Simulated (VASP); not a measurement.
# Selenium: cell size against the level of theory, part 2 of 3

Aim: relax Selenium at several levels and hold each cell against experiment. LASPH is on for some levels and off for others; the table marks which. The start is a cell from a database of measured crystal structures.

VASP 6.6.1, plane waves and PAW; the level of theory is named at each step.

So far. Step 2 (Relaxation with PBE): It ends with a largest force of 0.005 eV/Å and a pressure of 0.01 GPa. The volume lies +8.7 % from that of the database's start. The conventional cell has a = 4.512 and c = 5.052 Å.

## 3. Relaxation with LDA

This step: LDA; plane waves and PAW (Se) (VASP 6.6.1).

LDA, the lowest rung, knows the local density alone.

INCAR reads:

```
SYSTEM = Se
PREC = Accurate
ENCUT = 520
EDIFF = 1E-06
NELM = 100
ISMEAR = -1
SIGMA = 0.05
LREAL = .FALSE.
ALGO = Normal
GGA = CA
NBANDS = 15
LORBIT = 11
LWAVE = .FALSE.
LCHARG = .FALSE.
KPAR = 2
IBRION = 2
NSW = 60
ISIF = 3
EDIFFG = -0.01
```

POSCAR reads:

```
Se
1.0
    4.3680000000      0.0000000000      0.0000000000
   -2.1840000000      3.7827989637      0.0000000000
    0.0000000000      0.0000000000      4.9580000000
Se
3
Direct
    0.2254000000      0.0000000000      0.3333333333
    0.0000000000      0.2254000000      0.6666666667
    0.7746000000      0.7746000000      0.0000000000
```

KPOINTS reads:

```
Automatic mesh
0
Gamma
6 6 5
0 0 0
```

PAW data sets: Se (PBE family, release 64).

Run with:

```console
$ mpirun -np 2 vasp_std
```

Log:

```text
[banner, memory and clock lines left out]
running    2 mpi-ranks, on    1 nodes
 distrk:  each k-point on    1 cores,    2 groups
 distr:  one band on    1 cores,    1 groups

 POSCAR found type information on POSCAR Se
 POSCAR found :  1 types and       3 ions
|                                                                             |
|               ----> ADVICE to this user running VASP <----                  |
|                                                                             |
|     You enforced a specific xc type in the INCAR file but a different       |
|     [... a line on the potential file left out ...]
|     I HOPE YOU KNOW WHAT YOU ARE DOING!                                     |
|                                                                             |

 LDA part: xc-table for (Slater(with rela. corr.)+CA(PZ))
 , standard interpolation
 POSCAR, INCAR and KPOINTS ok, starting setup
 FFT: planning ... GRIDC
 FFT: planning ... GRID_SOFT
 FFT: planning ... GRID
 WAVECAR not read
 entering main loop
       N       E                     dE             d eps       ncg     rms          rms(c)
DAV:   1     0.822431391824E+02    0.82243E+02   -0.72585E+03   810   0.999E+02
DAV:   2    -0.692323462645E+01   -0.89166E+02   -0.84571E+02  1077   0.161E+02
DAV:   3    -0.124588354811E+02   -0.55356E+01   -0.55124E+01   964   0.463E+01
DAV:   4    -0.124997556022E+02   -0.40920E-01   -0.40907E-01  1048   0.479E+00
DAV:   5    -0.125000548212E+02   -0.29922E-03   -0.29921E-03   985   0.402E-01    0.686E+00
DAV:   6    -0.124075150242E+02    0.92540E-01   -0.45145E-02   943   0.128E+00    0.420E+00
DAV:   7    -0.123724336335E+02    0.35081E-01   -0.84307E-02   922   0.170E+00    0.216E-01
DAV:   8    -0.123714995090E+02    0.93412E-03   -0.88703E-03   950   0.603E-01    0.892E-02
DAV:   9    -0.123715198888E+02   -0.20380E-04   -0.28534E-04  1118   0.109E-01    0.286E-02
DAV:  10    -0.123715215144E+02   -0.16256E-05   -0.16573E-05   978   0.265E-02    0.573E-03
DAV:  11    -0.123715218818E+02   -0.36744E-06   -0.22814E-06   805   0.938E-03
   1 F= -.12371522E+02 E0= -.12371522E+02  d E =-.123715E+02
 curvature:   0.00 expect dE= 0.000E+00 dE for cont linesearch  0.000E+00
 trial: gam= 0.00000 g(F)=  0.115E-01 g(S)=  0.182E-01 ort = 0.000E+00 (trialstep = 0.100E+01)
 search vector abs. value=  0.298E-01
 bond charge predicted
       N       E                     dE             d eps       ncg     rms          rms(c)
DAV:   1    -0.124414821415E+02   -0.69961E-01   -0.17291E+00   810   0.716E+00    0.893E-01
DAV:   2    -0.124105556345E+02    0.30927E-01   -0.76133E-02  1027   0.165E+00    0.482E-01
DAV:   3    -0.124002055843E+02    0.10350E-01   -0.30594E-02   831   0.892E-01    0.133E-01
DAV:   4    -0.124001247852E+02    0.80799E-04   -0.87561E-04  1118   0.187E-01    0.837E-02
DAV:   5    -0.124001094840E+02    0.15301E-04   -0.12759E-04   922   0.650E-02    0.267E-02
DAV:   6    -0.124001100388E+02   -0.55483E-06   -0.14265E-05  1041   0.219E-02    0.519E-03
DAV:   7    -0.124001097538E+02    0.28496E-06   -0.74545E-07   566   0.530E-03
   2 F= -.12400110E+02 E0= -.12400109E+02  d E =-.285879E-01
[... from here on, the cycles between the ionic steps are left out ...]
   3 F= -.12464417E+02 E0= -.12464414E+02  d E =-.928955E-01
   4 F= -.12381240E+02 E0= -.12381211E+02  d E =-.971850E-02
   5 F= -.12471267E+02 E0= -.12471262E+02  d E =-.997447E-01
   6 F= -.12483848E+02 E0= -.12483842E+02  d E =-.125816E-01
   7 F= -.12510367E+02 E0= -.12510355E+02  d E =-.391002E-01
   8 F= -.12522595E+02 E0= -.12522567E+02  d E =-.513286E-01
   9 F= -.12523902E+02 E0= -.12523878E+02  d E =-.526355E-01
  10 F= -.12523921E+02 E0= -.12523898E+02  d E =-.526549E-01
  11 F= -.12524199E+02 E0= -.12524177E+02  d E =-.277334E-03
  12 F= -.12524700E+02 E0= -.12524682E+02  d E =-.778586E-03
  13 F= -.12524262E+02 E0= -.12524249E+02  d E =-.340285E-03
  14 F= -.12524771E+02 E0= -.12524755E+02  d E =-.849346E-03
  15 F= -.12524969E+02 E0= -.12524954E+02  d E =-.198496E-03
  16 F= -.12525035E+02 E0= -.12525022E+02  d E =-.264635E-03
  17 F= -.12525075E+02 E0= -.12525061E+02  d E =-.393032E-04
  18 F= -.12525105E+02 E0= -.12525092E+02  d E =-.696406E-04
 curvature:  -1.11 expect dE=-0.510E-04 dE for cont linesearch -0.198E-08
 trial: gam= 0.58657 g(F)=  0.481E-05 g(S)=  0.413E-04 ort = 0.419E-06 (trialstep = 0.837E+00)
 search vector abs. value=  0.804E-04
 bond charge predicted
       N       E                     dE             d eps       ncg     rms          rms(c)
DAV:   1    -0.125252077425E+02   -0.10236E-03   -0.28357E-03   859   0.293E-01    0.392E-02
DAV:   2    -0.125251527815E+02    0.54961E-04   -0.10567E-04   978   0.624E-02    0.219E-02
DAV:   3    -0.125251332862E+02    0.19495E-04   -0.60979E-05   992   0.407E-02    0.585E-03
DAV:   4    -0.125251332519E+02    0.34358E-07   -0.14233E-06   829   0.792E-03
  19 F= -.12525133E+02 E0= -.12525120E+02  d E =-.281810E-04
 trial-energy change:   -0.000028  1 .order   -0.000029   -0.000039   -0.000019
 step:   1.6202(harm=  1.6202)  dis= 0.00042  next Energy=   -12.525143 (dE=-0.376E-04)
 reached required accuracy - stopping structural energy minimisation
```

It took 2.1 min on 2 MPI ranks of AMD EPYC 7R43, shared host; peak memory 0.32 GiB; 4.1 min of CPU time.

From OUTCAR (step 3):

```text
 Found     27 irreducible k-points:

   NELECT =      18.0000    total number of electrons

 E-fermi :   4.4335

 k-point     1 :       0.0000    0.0000    0.0000
  band No.  band energies     occupation
    ...
      5       0.6863      2.00000
      6       0.6863      2.00000
      7       2.1303      2.00000
      8       2.1303      2.00000
      9       3.3949      2.00000
     10       5.4120      0.00000
     11       5.4120      0.00000
     12       6.0834      0.00000
     13      10.2831      0.00000
     14      10.2831      0.00000
    ...

 k-point     2 :       0.1667   -0.0000    0.0000
  band No.  band energies     occupation
    ...
      5      -0.0654      2.00000
      6       0.4138      2.00000
      7       2.5012      2.00000
      8       2.9545      2.00000
      9       3.2606      2.00000
     10       5.2106      0.00000
     11       5.3620      0.00000
     12       6.0453      0.00000
     13       9.7168      0.00000
     14      10.2823      0.00000
    ...

  Total       -0.0104528     -0.0104528     -0.0048930     -0.0000000     -0.0000000      0.0000000
  in kB       -0.2412690     -0.2412690     -0.1129385     -0.0000000     -0.0000000      0.0000000
  external PRESSURE =      -0.1984922 kB  Pullay stress =       0.0000000 kB

  energy-cutoff  :      520.00
  volume of cell :       69.41
      direct lattice vectors                 reciprocal lattice vectors
     3.952655290 -0.000000000  0.000000000     0.252994488  0.146066436  0.000000000
    -1.976327645  3.423099894 -0.000000000     0.000000000  0.292132871  0.000000000
    -0.000000000 -0.000000000  5.130198278    -0.000000000  0.000000000  0.194924240

 POSITION                                       TOTAL-FORCE (eV/Angst)
 -----------------------------------------------------------------------------------
      1.01178     -0.00000      1.71007         0.009982     -0.000000      0.000000
     -0.50589      0.87623      3.42013        -0.004991      0.008645     -0.000000
      1.47044      2.54687     -0.00000        -0.004991     -0.008645      0.000000
 -----------------------------------------------------------------------------------
    total drift:                               -0.000000     -0.000001      0.000000

  FREE ENERGIE OF THE ION-ELECTRON SYSTEM (eV)
  ---------------------------------------------------
  free  energy   TOTEN  =       -12.5251332519 eV

  energy  without entropy=      -12.5251072285  energy(sigma->0) =      -12.52512024

 total charge
# of ion       s       p       d       tot
------------------------------------------
    1        1.532   2.130   0.059   3.721
    2        1.532   2.130   0.059   3.721
    3        1.532   2.130   0.059   3.721
--------------------------------------------------
tot          4.597   6.389   0.177  11.164

[... 9 parts as in an earlier step ...]

[... 5 further parts left out ...]
```

The bonds form chains, held to each other by dispersion, which LDA lacks; its overbinding stands in for it by accident. The PAW data sets were made with PBE, though LDA sets exist; this is a small mismatch.

Relaxation path:

```
step  energy less that of the first step (eV)  largest force (eV/Å)  pressure (GPa)  volume (Å³)
   1                                   0.0000                0.2825           -0.98        81.92
   2                                  -0.0286                0.3070           -0.67        79.95
   3                                  -0.0929                0.4022            0.92        74.16
   4                                  -0.0097                0.6055            8.33        63.25
   5                                  -0.0997                0.5206            2.46        71.30
   6                                  -0.1123                0.4359            2.10        71.04
   7                                  -0.1388                0.2163            1.20        70.23
   8                                  -0.1511                0.0952           -0.05        68.57
   9                                  -0.1524                0.0389            0.17        68.94
  10                                  -0.1524                0.0309            0.21        68.98
  11                                  -0.1527                0.0304            0.14        69.09
  12                                  -0.1532                0.0287           -0.08        69.40
  13                                  -0.1527                0.0254           -0.48        70.02
  14                                  -0.1532                0.0280           -0.18        69.56
  15                                  -0.1534                0.0092           -0.08        69.51
  16                                  -0.1535                0.0096            0.02        69.46
  17                                  -0.1536                0.0083           -0.01        69.47
  18                                  -0.1536                0.0058           -0.07        69.49
  19                                  -0.1536                0.0100           -0.02        69.41
```

```
conventional cell, symmetrised  before  after   change
                         a (Å)   4.368  3.953   -9.5 %
                         b (Å)   4.368  3.953   -9.5 %
                         c (Å)   4.958  5.130   +3.5 %
              volume (Å³/atom)   27.31  23.14  -15.3 %
```

The atoms that moved most (Å, as changes of fractional coordinates times the final cell):

```
atom      dx      dy     dz  length
 Se1   0.121   0.000  0.000   0.121
 Se2  -0.060   0.105  0.000   0.121
 Se3  -0.060  -0.105  0.000   0.121
```

Final coordinates:

```
Se
1.0
     3.95266    0.00000    0.00000
    -1.97633    3.42310    0.00000
     0.00000    0.00000    5.13020
Se
3
Cartesian
  1.0118 0.0000 1.7101
  -0.5059 0.8762 3.4201
  1.4704 2.5469 0.0000
```

Numbers from this step:

* free energy (TOTEN): -12.53 eV
* Fermi energy: 4.434 eV
* pressure: -0.01985 GPa
* valence top at k: 0.3333, 0.3333, 0.4
* conduction bottom at k: 0, 0, 0.4
* SCF cycles over all ionic steps: 112
* gap on the k-mesh: 0.7935 eV
* least direct gap on the k-mesh: 0.9142 eV

It ends at 23.14 Å³/atom, -15.3 % from the start, with -0.02 GPa left. The conventional cell has a = 3.953 and c = 5.130 Å. That is far more than a functional's usual error.

## 4. Relaxation with r2SCAN

This step: r2SCAN; plane waves and PAW (Se) (VASP 6.6.1).

r2SCAN adds the kinetic-energy density, costs more than a GGA and is run with LASPH.

Changes to INCAR since step 3:

```diff
@@ -9,3 +9,4 @@
 ALGO = Normal
-GGA = CA
+METAGGA = R2SCAN
+LASPH = .TRUE.
 NBANDS = 15
```

POSCAR is that of step 3.

KPOINTS is that of step 3.

Run with:

```console
$ mpirun -np 2 vasp_std
```

Log:

```text
[banner, memory and clock lines left out]
running    2 mpi-ranks, on    1 nodes
[...]
[... a notice as in an earlier step ...]

 LDA part: xc-table for (None), standard interpolation
 POSCAR, INCAR and KPOINTS ok, starting setup
[...]
entering main loop
       N       E                     dE             d eps       ncg     rms          rms(c)
DAV:   1     0.504221782390E+02    0.50422E+02   -0.74472E+03   810   0.102E+03
DAV:   2    -0.409040860445E+02   -0.91326E+02   -0.86622E+02  1070   0.165E+02
DAV:   3    -0.464553033991E+02   -0.55512E+01   -0.55276E+01   964   0.469E+01
DAV:   4    -0.464931674395E+02   -0.37864E-01   -0.37851E-01  1041   0.464E+00
[...]
DAV:  10    -0.429131252070E+02   -0.16907E-03   -0.19638E-04   971   0.112E-01    0.431E-02
DAV:  11    -0.429131374067E+02   -0.12200E-04   -0.29359E-05  1013   0.457E-02    0.844E-03
DAV:  12    -0.429131378656E+02   -0.45883E-06   -0.15012E-06   874   0.961E-03
   1 F= -.42913138E+02 E0= -.42913138E+02  d E =-.429131E+02
[... from here on, the cycles between the ionic steps are left out ...]
   2 F= -.42916069E+02 E0= -.42916069E+02  d E =-.293161E-02
   3 F= -.42918907E+02 E0= -.42918907E+02  d E =-.576870E-02
   4 F= -.42921601E+02 E0= -.42921601E+02  d E =-.269447E-02
   5 F= -.42924180E+02 E0= -.42924180E+02  d E =-.527301E-02
   6 F= -.42925451E+02 E0= -.42925451E+02  d E =-.127099E-02
   7 F= -.42927420E+02 E0= -.42927420E+02  d E =-.324042E-02
   8 F= -.42926856E+02 E0= -.42926856E+02  d E =0.563776E-03
   9 F= -.42927774E+02 E0= -.42927774E+02  d E =-.353530E-03
  10 F= -.42927859E+02 E0= -.42927859E+02  d E =-.858490E-04
 trial-energy change:   -0.000086  1 .order   -0.000084   -0.000150   -0.000017
 step:   1.6618(harm=  1.6618)  dis= 0.00001  next Energy=   -42.927858 (dE=-0.847E-04)
 reached required accuracy - stopping structural energy minimisation
```

Wall time 6.9 min (2 MPI ranks); peak memory 0.38 GiB; 14 min of CPU time.

OUTCAR, selected parts (step 4):

```text
  Total        0.0190591      0.0190591      0.0259132      0.0000000      0.0000000     -0.0000000
  in kB        0.3494398      0.3494398      0.4751063      0.0000000      0.0000000     -0.0000000
  external PRESSURE =       0.3913287 kB  Pullay stress =       0.0000000 kB

 POSITION                                       TOTAL-FORCE (eV/Angst)
 -----------------------------------------------------------------------------------
      0.97827     -0.00000      1.66329         0.005223      0.000000     -0.000000
      4.00774      0.84721      3.32657        -0.002611      0.004523      0.000000
      1.75930      3.04720      0.00000        -0.002611     -0.004523     -0.000000
 -----------------------------------------------------------------------------------
    total drift:                                0.000001      0.000001      0.000000

  FREE ENERGIE OF THE ION-ELECTRON SYSTEM (eV)
  ---------------------------------------------------
  free  energy   TOTEN  =       -42.9278593816 eV

  energy  without entropy=      -42.9278593734  energy(sigma->0) =      -42.92785938

[... 2 parts as in an earlier step ...]

[... 2 further parts left out ...]
[key lines of the parts left out:]
E-fermi :   2.5265
```

The bonds form chains, held to each other by dispersion, which r2SCAN holds only at short range, so the spacing between them may come out too wide. The PAW data sets were made with PBE, which is usual practice but a small mismatch for other functionals.

Relaxation path:

```
step  energy less that of the first step (eV)  largest force (eV/Å)  pressure (GPa)  volume (Å³)
   1                                   0.0000                0.0378            1.21        81.92
   2                                  -0.0029                0.2817           -0.71        84.38
   3                                  -0.0058                0.1529            0.06        83.35
   4                                  -0.0085                0.1071            0.07        83.84
   5                                  -0.0110                0.0090            0.11        85.00
   6                                  -0.0123                0.0021            0.02        85.58
   7                                  -0.0143                0.0350           -0.19        87.33
   8                                  -0.0137                0.0982            0.44        87.13
   9                                  -0.0146                0.0169            0.05        87.25
  10                                  -0.0147                0.0052            0.04        87.39
```

```
conventional cell, symmetrised  before  after  change
                         a (Å)   4.368  4.497  +3.0 %
                         b (Å)   4.368  4.497  +3.0 %
                         c (Å)   4.958  4.990  +0.6 %
              volume (Å³/atom)   27.31  29.13  +6.7 %
```

The atoms that moved most (Å, as changes of fractional coordinates times the final cell):

```
atom      dx      dy     dz  length
 Se1  -0.035   0.000  0.000   0.035
 Se2   0.018  -0.031  0.000   0.035
 Se3   0.018   0.031  0.000   0.035
```

The relaxed structure:

```cif
data_structure
_symmetry_space_group_name_H-M 'P 1'
_symmetry_Int_Tables_number 1
_cell_length_a 4.4969
_cell_length_b 4.4969
_cell_length_c 4.9899
_cell_angle_alpha 90.000
_cell_angle_beta 90.000
_cell_angle_gamma 120.000
_cell_volume 87.39
loop_
_atom_site_label
_atom_site_type_symbol
_atom_site_fract_x
_atom_site_fract_y
_atom_site_fract_z
_atom_site_occupancy
Se1 Se 0.21754 0.00000 0.33333 1
Se2 Se 0.00000 0.21754 0.66667 1
Se3 Se 0.78246 0.78246 0.00000 1
```

It ends at 29.13 Å³/atom, +6.7 % from the start, with 0.04 GPa left. The conventional cell has a = 4.497 and c = 4.990 Å.

[end of part 2 of 3]

[Lines on the potential files, build, host, timing and source positions are cut from VASP's logs without a mark.]

[Logs are printed without paths, hosts, clocks, repeated set-up lines and the standing remarks that a program may print on its own settings, such as how far it seeks lower states.]

[Hosts, paths, dates, database ids (printed as entryN), source tags and the programs' standing remarks are cut or masked in the printed files.]

[A measured line is paired with the nearest computed mode of its activity, which favours agreement.]

[In band tables of VASP the shares of atoms and orbitals are scaled to a sum of 1 inside the atoms' spheres.]
